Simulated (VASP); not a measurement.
Input of a VASP 6.6.1 run:

INCAR

```
PREC = Accurate ; ENCUT = 520
EDIFF = 1E-6 ; ISMEAR = 0
SIGMA = 0.1 ; LREAL = False
LASPH = True ; NELM = 100
ALGO = Normal ; ISIF = 2
LWAVE = False ; LCHARG = False
LDIPOL = True ; IDIPOL = 3
DIPOL = 0.5 0.5 0.500 ; GGA = PE
IVDW = 12 ; NBANDS = 20
```

KPOINTS

```
regular mesh
0
Gamma
  6 6 1
```

File POSCAR:

```
PbSeS
1.0
    3.5135001600      0.0000000000      0.0000000000
   -1.7567500800      3.0427803948      0.0000000000
    0.0000000000      0.0000000000     32.0000000000
Pb S Se
1 1 1
Direct
    0.0000000000      0.0000000000      0.5000000000
    0.3333333333      0.6666666667      0.5465627191
    0.6666666667      0.3333333333      0.4534372809
```

Potentials or basis: VASP PAW PBE potentials, release 64 (Pb_d, S, Se).

Launch:

```console
$ cat potpaw_PBE.64/Pb_d/POTCAR potpaw_PBE.64/S/POTCAR potpaw_PBE.64/Se/POTCAR > POTCAR
$ mpirun -np 1 vasp_std > vasp.out
```

(1) Predict the largest force.

(2) Predict the dispersion energy per atom.

(3) Predict the band gap on the k mesh.

Answers

(1) 4.571 eV/Å.

(2) -0.296 eV.

(3) 0.50 eV, indirect (least direct gap 0.96 eV).

Caveat: spin-orbit coupling is left out, which as a rule narrows the gap of such compounds by several tenths of an eV.

Cost: the PBE+D3(BJ) single point behind this (3 atoms in its input) needed 45 s of wall time on one MPI rank of Intel Xeon 6975P-C (Granite Rapids). The host was shared with other jobs, which can slow a run.
